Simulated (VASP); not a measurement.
```xyz
2
Lattice="1.3725 -2.3772 0.0000 1.3725 2.3772 0.0000 0.0000 0.0000 4.3974" Properties=species:S:1:pos:R:3 pbc="T T T"
Tc     1.3725     0.7924     1.0994
Tc     1.3725    -0.7924     3.3731
```

Method: PBE GGA, VASP's PBE PAW potentials (set 64) (plane waves; VASP). Numerical set-up: 480 eV cut-off, 14×14×8 Γ-centred mesh, first-order Methfessel-Paxton smearing of 0.10 eV, potentials Tc_pv.

**Question.** What does the run give for the energy per atom (σ→0), pressure, largest force, band gap (on the k-mesh) with the smallest direct gap where there is one?

**Answer.** 
```yaml
band gap (on the k-mesh): none (metal, semimetal or under 0.01 eV)
energy per atom (σ→0): -10347 meV/atom
pressure: 1.67 GPa
largest_force: 0.145 eV/Å
```

The absolute energy has meaning only against runs of the same code, potentials and settings.

The compound is Tc in the hcp structure. This cell was strained or had an atom moved on purpose.
